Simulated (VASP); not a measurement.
These are PBE GGA, VASP's PBE PAW potentials (set 64) (plane waves; VASP) values and carry that method's errors.

Input for VASP

**POSCAR**
```
NiAl(110) slab
1
    2.8943170154     0.0000000000     0.0000000000
    0.0000000000     4.0931821814     0.0000000000
    0.0000000000     0.0000000000    25.2553626082
Al Ni
5 5
Direct
  0.5000000000   0.0000000000   0.3379280000
  0.5000000000   0.5000000000   0.4189640000
  0.5000000000   0.0000000000   0.5000000000
  0.5000000000   0.5000000000   0.5810360000
  0.5000000000   0.0000000000   0.6620720000
  0.0000000000   0.5000000000   0.3379280000
  0.0000000000   0.0000000000   0.4189640000
  0.0000000000   0.5000000000   0.5000000000
  0.0000000000   0.0000000000   0.5810360000
  0.0000000000   0.5000000000   0.6620720000
```

INCAR:
```
# general
SYSTEM   =  NiAl(110) slab
PREC     =  Normal
ENCUT    =  400   # plane-wave cut-off (eV)
LREAL    =  .FALSE.   # projection in real space or not
LASPH    =  .TRUE.   # aspherical one-centre terms

# electronic loop
EDIFF    =  1E-5   # SCF stop (eV)
NELM     =  100   # most electronic steps
NELMIN   =  4
ALGO     =  Normal
LMAXMIX  =  4   # l cut-off of mixed one-centre charges

# smearing
ISMEAR   =  1   # Methfessel-Paxton
SIGMA    =  0.1

# functional
GGA      =  PE   # PBE

# ions
IBRION   =  2   # conjugate gradients
NSW      =  50
ISIF     =  2
EDIFFG   =  -0.03   # ionic stop

# output
LWAVE    =  .TRUE.
LCHARG   =  .FALSE.

# other
LDIPOL   =  .TRUE.
IDIPOL   =  3
DIPOL    =  0.5 0.5 0.5
```

### KPOINTS
```
Automatic mesh
0
Gamma
10 7 1
0 0 0
```

POTCAR, in this order: Al Ni (PBE.64 set). Program: vasp_std.

The resulting files:

**OSZICAR**
```
...
DAV:   1     0.378440599657E+03    0.37844E+03   -0.22933E+04  1896   0.125E+03
DAV:   2    -0.304007925827E+02   -0.40884E+03   -0.39736E+03  1949   0.330E+02
DAV:   3    -0.566508428487E+02   -0.26250E+02   -0.25441E+02  2159   0.117E+02
DAV:   4    -0.574547541925E+02   -0.80391E+00   -0.79963E+00  2460   0.188E+01
DAV:   5    -0.574849894947E+02   -0.30235E-01   -0.30222E-01  2624   0.296E+00    0.257E+01
DAV:   6    -0.682787748880E+02   -0.10794E+02   -0.22297E+02  2352   0.186E+02    0.410E+01
DAV:   7    -0.521047052310E+02    0.16174E+02   -0.52682E+01  2324   0.927E+01    0.112E+01
DAV:   8    -0.504288039989E+02    0.16759E+01   -0.16472E+01  2859   0.543E+01    0.631E+00
DAV:   9    -0.507797620380E+02   -0.35096E+00   -0.46867E+00  2458   0.413E+01    0.740E+00
DAV:  10    -0.502709113062E+02    0.50885E+00   -0.14991E+00  2906   0.287E+01    0.216E+00
DAV:  11    -0.502915264121E+02   -0.20615E-01   -0.51554E-01  2693   0.135E+01    0.221E+00
DAV:  12    -0.502644337018E+02    0.27093E-01   -0.11117E-01  2527   0.754E+00    0.128E+00
DAV:  13    -0.502550317453E+02    0.94020E-02   -0.34446E-02  2832   0.255E+00    0.672E-01
DAV:  14    -0.502534981677E+02    0.15336E-02   -0.82299E-03  2403   0.166E+00    0.387E-01
DAV:  15    -0.502524043119E+02    0.10939E-02   -0.30954E-03  2707   0.104E+00    0.135E-01
DAV:  16    -0.502525380441E+02   -0.13373E-03   -0.79840E-04  2116   0.256E-01    0.545E-02
DAV:  17    -0.502527540980E+02   -0.21605E-03   -0.45725E-04  2244   0.198E-01    0.617E-02
DAV:  18    -0.502529698770E+02   -0.21578E-03   -0.11798E-04  2116   0.173E-01    0.350E-02
DAV:  19    -0.502531942631E+02   -0.22439E-03   -0.58031E-05  2006   0.112E-01    0.269E-02
DAV:  20    -0.502532631906E+02   -0.68928E-04   -0.92855E-06  1337   0.506E-02    0.173E-02
DAV:  21    -0.502533431402E+02   -0.79950E-04   -0.26788E-05  1454   0.614E-02    0.758E-03
DAV:  22    -0.502533512644E+02   -0.81242E-05   -0.78384E-06  1317   0.207E-02
   1 F= -.50253351E+02 E0= -.50251291E+02  d E =-.502534E+02
       N       E                     dE             d eps       ncg     rms          rms(c)
DAV:   1    -0.503107364035E+02   -0.57393E-01   -0.98860E+00  1872   0.154E+01    0.415E-01
DAV:   2    -0.503202602755E+02   -0.95239E-02   -0.12261E-01  2278   0.335E+00    0.597E-01
DAV:   3    -0.503164743969E+02    0.37859E-02   -0.19925E-02  2450   0.184E+00    0.209E-01
DAV:   4    -0.503166862591E+02   -0.21186E-03   -0.36937E-03  2888   0.139E+00    0.307E-01
DAV:   5    -0.503159935596E+02    0.69270E-03   -0.37880E-03  2978   0.155E+00    0.158E-01
DAV:   6    -0.503158522088E+02    0.14135E-03   -0.12076E-03  2908   0.750E-01    0.114E-01
DAV:   7    -0.503157383147E+02    0.11389E-03   -0.48620E-04  2741   0.578E-01    0.255E-02
DAV:   8    -0.503157394649E+02   -0.11502E-05   -0.75045E-05  2119   0.950E-02
   2 F= -.50315739E+02 E0= -.50314291E+02  d E =-.623882E-01
       N       E                     dE             d eps       ncg     rms          rms(c)
DAV:   1    -0.503378412738E+02   -0.22103E-01   -0.14659E+01  1872   0.189E+01    0.513E-01
DAV:   2    -0.503525332111E+02   -0.14692E-01   -0.19151E-01  2319   0.411E+00    0.733E-01
DAV:   3    -0.503467224805E+02    0.58107E-02   -0.30610E-02  2482   0.215E+00    0.253E-01
DAV:   4    -0.503463115175E+02    0.41096E-03   -0.34434E-03  2781   0.122E+00    0.247E-01
DAV:   5    -0.503462053743E+02    0.10614E-03   -0.57449E-03  2642   0.192E+00    0.256E-01
DAV:   6    -0.503457084159E+02    0.49696E-03   -0.26670E-03  2869   0.121E+00    0.145E-01
DAV:   7    -0.503455673820E+02    0.14103E-03   -0.10572E-03  2867   0.803E-01    0.559E-02
DAV:   8    -0.503455493846E+02    0.17997E-04   -0.13951E-04  2752   0.222E-01    0.119E-02
DAV:   9    -0.503455520830E+02   -0.26984E-05   -0.19891E-05  1213   0.476E-02
   3 F= -.50345552E+02 E0= -.50345073E+02  d E =-.922008E-01
       N       E                     dE             d eps       ncg     rms          rms(c)
DAV:   1    -0.503456350496E+02   -0.85665E-04   -0.59693E-02  1872   0.120E+00    0.293E-02
DAV:   2    -0.503456752245E+02   -0.40175E-04   -0.53214E-04  2214   0.235E-01    0.373E-02
DAV:   3    -0.503456650765E+02    0.10148E-04   -0.91472E-05  2425   0.186E-01    0.223E-02
DAV:   4    -0.503456654051E+02   -0.32866E-06   -0.40555E-05  1576   0.157E-01
   4 F= -.50345665E+02 E0= -.50345219E+02  d E =-.923141E-01
       N       E                     dE             d eps       ncg     rms          rms(c)
DAV:   1    -0.503506503409E+02   -0.49853E-02   -0.30480E-01  1872   0.283E+00    0.167E-01
DAV:   2    -0.503546784801E+02   -0.40281E-02   -0.23785E-02  2644   0.341E+00    0.678E-01
DAV:   3    -0.503507228324E+02    0.39556E-02   -0.11324E-02  2748   0.271E+00    0.933E-02
DAV:   4    -0.503507981901E+02   -0.75358E-04   -0.13536E-03  2810   0.450E-01    0.745E-02
DAV:   5    -0.503507816807E+02    0.16509E-04   -0.36103E-04  2572   0.476E-01    0.604E-02
DAV:   6    -0.503507601570E+02    0.21524E-04   -0.15954E-04  2538   0.311E-01    0.352E-02
DAV:   7    -0.503507548090E+02    0.53480E-05   -0.35649E-05  1473   0.992E-02
   5 F= -.50350755E+02 E0= -.50350216E+02  d E =-.508940E-02
       N       E                     dE             d eps       ncg     rms          rms(c)
DAV:   1    -0.503532827367E+02   -0.25226E-02   -0.59183E-01  1872   0.399E+00    0.228E-01
DAV:   2    -0.503610671745E+02   -0.77844E-02   -0.44059E-02  2684   0.471E+00    0.941E-01
DAV:   3    -0.503533680032E+02    0.76992E-02   -0.21717E-02  2732   0.378E+00    0.122E-01
DAV:   4    -0.503535210417E+02   -0.15304E-03   -0.26671E-03  2638   0.533E-01    0.904E-02
DAV:   5    -0.503534981796E+02    0.22862E-04   -0.55455E-04  2595   0.576E-01    0.786E-02
DAV:   6    -0.503534696881E+02    0.28492E-04   -0.29889E-04  2558   0.439E-01    0.516E-02
DAV:   7    -0.503534620768E+02    0.76113E-05   -0.10042E-04  2435   0.189E-01    0.400E-02
DAV:   8    -0.503534493308E+02    0.12746E-04   -0.63824E-05  1905   0.156E-01    0.627E-03
DAV:   9    -0.503534500634E+02   -0.73256E-06   -0.73900E-06   964   0.317E-02
   6 F= -.50353450E+02 E0= -.50352720E+02  d E =-.778466E-02
       N       E                     dE             d eps       ncg     rms          rms(c)
DAV:   1    -0.503542118512E+02   -0.76252E-03   -0.41258E-01  1872   0.313E+00    0.810E-02
DAV:   2    -0.503546834816E+02   -0.47163E-03   -0.43063E-03  2898   0.990E-01    0.210E-01
DAV:   3    -0.503543702084E+02    0.31327E-03   -0.16032E-03  2620   0.981E-01    0.554E-02
DAV:   4    -0.503543494938E+02    0.20715E-04   -0.22559E-04  2670   0.262E-01    0.390E-02
DAV:   5    -0.503543391970E+02    0.10297E-04   -0.76360E-05  2286   0.171E-01    0.293E-02
DAV:   6    -0.503543504177E+02   -0.11221E-04   -0.14538E-04  2430   0.303E-01    0.452E-02
DAV:   7    -0.503543316634E+02    0.18754E-04   -0.55667E-05  1965   0.195E-01    0.523E-03
DAV:   8    -0.503543323643E+02   -0.70093E-06   -0.73689E-06   971   0.234E-02
   7 F= -.50354332E+02 E0= -.50353650E+02  d E =-.882301E-03
       N       E                     dE             d eps       ncg     rms          rms(c)
DAV:   1    -0.503545137540E+02   -0.18209E-03   -0.99394E-01  1872   0.486E+00    0.125E-01
DAV:   2    -0.503555890760E+02   -0.10753E-02   -0.10284E-02  2897   0.146E+00    0.308E-01
DAV:   3    -0.503549290119E+02    0.66006E-03   -0.36613E-03  2604   0.148E+00    0.923E-02
DAV:   4    -0.503548675828E+02    0.61429E-04   -0.55728E-04  2718   0.428E-01    0.607E-02
DAV:   5    -0.503548390651E+02    0.28518E-04   -0.17172E-04  2686   0.254E-01    0.452E-02
DAV:   6    -0.503548668240E+02   -0.27759E-04   -0.35371E-04  2548   0.473E-01    0.728E-02
DAV:   7    -0.503548189608E+02    0.47863E-04   -0.14856E-04  2578   0.312E-01    0.762E-03
DAV:   8    -0.503548198642E+02   -0.90340E-06   -0.12129E-05   965   0.332E-02
   8 F= -.50354820E+02 E0= -.50354207E+02  d E =-.136980E-02
```

OUTCAR:
```
------------------------ aborting loop because EDIFF is reached ----------------------------------------
  FORCE on cell =-STRESS in cart. coord.  units (eV):
  Direction    XX          YY          ZZ          XY          YZ          ZX
  --------------------------------------------------------------------------------------
  Total       -4.8408911     -4.4875591     -0.4342303      0.0000000      0.0000000      0.0000000
  in kB      -25.9223945    -24.0303437     -2.3252517      0.0000000      0.0000000      0.0000000
  external PRESSURE =     -17.4259967 kB  Pullay stress =       0.0000000 kB
  volume of cell :      299.20
      direct lattice vectors                 reciprocal lattice vectors
     2.894317015  0.000000000  0.000000000     0.345504654  0.000000000  0.000000000
     0.000000000  4.093182181  0.000000000     0.000000000  0.244308696  0.000000000
     0.000000000  0.000000000 25.255362608     0.000000000  0.000000000  0.039595551
 POSITION                                       TOTAL-FORCE (eV/Angst)
 -----------------------------------------------------------------------------------
      1.44716      0.00000      8.46545        -0.000000      0.000000      0.017357
      1.44716      2.04659     10.56520        -0.000000      0.000000      0.024577
      1.44716      4.09318     12.62768        -0.000000      0.000000      0.000000
      1.44716      2.04659     14.69017         0.000000      0.000000     -0.024577
      1.44716      0.00000     16.78991        -0.000000      0.000000     -0.017357
      0.00000      2.04659      8.62739        -0.000000      0.000000     -0.006955
      0.00000      4.09318     10.61288        -0.000000      0.000000      0.002214
      0.00000      2.04659     12.62768        -0.000000      0.000000      0.000000
      0.00000      0.00000     14.64248         0.000000      0.000000     -0.002214
      0.00000      2.04659     16.62798        -0.000000     -0.000000      0.006955
 -----------------------------------------------------------------------------------
    total drift:                               -0.000000     -0.000000      0.000000
  FREE ENERGIE OF THE ION-ELECTRON SYSTEM (eV)
  ---------------------------------------------------
  free  energy   TOTEN  =       -50.3548198642 eV

  energy  without entropy=      -50.3529822308  energy(sigma->0) =      -50.35420732

 reached required accuracy - stopping structural energy minimisation
```
(Selected blocks of OUTCAR.)

### CONTCAR
```
NiAl(110) slab
   1.00000000000000
     2.8943170154000000    0.0000000000000000    0.0000000000000000
     0.0000000000000000    4.0931821813999996    0.0000000000000000
     0.0000000000000000    0.0000000000000000   25.2553626081999987
  Al              Ni
     5     5
Direct
     0.5000000000000000    0.0000000000000000    0.3351942349398646
     0.5000000000000000    0.5000000000000000    0.4183347877915859
     0.5000000000000000    1.0000000000000000    0.5000000000000000
     0.5000000000000000    0.5000000000000000    0.5816652122084139
     0.5000000000000000    0.0000000000000000    0.6648057650601352
     0.0000000000000000    0.5000000000000000    0.3416060675653478
     0.0000000000000000    1.0000000000000000    0.4202228723030573
     0.0000000000000000    0.5000000000000000    0.5000000000000000
     0.0000000000000000    0.0000000000000000    0.5797771276969426
     0.0000000000000000    0.5000000000000000    0.6583939324346524
```

**OUTCAR**
```
 val. band max:        1.1344559252   @ k =   0.4000   0.0000   0.0000

 cond. band min:       1.1866504827   @ k =   0.5000   0.2857   0.0000


 Fermi energy:         1.1706709355

 k-point     1 :       0.0000    0.0000    0.0000
  band No.  band energies     occupation
      1      -9.4746      2.00000
      2      -8.4740      2.00000
      3      -7.0764      2.00000
      4      -5.3921      2.00000
      5      -4.1705      2.00000
      6      -2.3319      2.00000
      7      -2.3077      2.00000
      8      -1.9388      2.00000
      9      -1.9181      2.00000
     10      -1.8352      2.00000
     11      -1.6549      2.00000
     12      -1.5870      2.00000
     13      -1.5866      2.00000
     14      -1.5433      2.00000
     15      -0.8902      2.00000
     16      -0.8524      2.00000
     17      -0.7735      2.00000
     18      -0.7717      2.00000
     19      -0.6277      2.00000
     20      -0.5949      2.00000
     21      -0.5779      2.00000
     22      -0.4988      2.00000
     23      -0.4262      2.00000
     24      -0.4211      2.00000
     25      -0.1954      2.00000
     26      -0.1860      2.00000
     27      -0.1694      2.00000
     28      -0.1422      2.00000
     29      -0.0365      2.00000
     30      -0.0197      2.00000
     31      -0.0151      2.00000
     32       0.0920      2.00000
     33       1.0115      2.04690
     34       2.2758     -0.00000
     35       3.1943      0.00000
     36       3.6574      0.00000
     37       3.9038      0.00000
     38       4.1948      0.00000
     39       4.4047      0.00000

 k-point     2 :       0.1000    0.0000    0.0000
  band No.  band energies     occupation
      1      -9.2940      2.00000
      2      -8.2979      2.00000
      3      -6.9088      2.00000
      4      -5.2424      2.00000
      5      -4.0574      2.00000
      6      -2.2301      2.00000
      7      -2.1926      2.00000
      8      -1.9066      2.00000
      9      -1.9065      2.00000
...
```

The cell is a thin slab with vacuum, built from NiAl (CsCl type): (110) face. The run is not spin-polarised, so no magnetic state was tried.
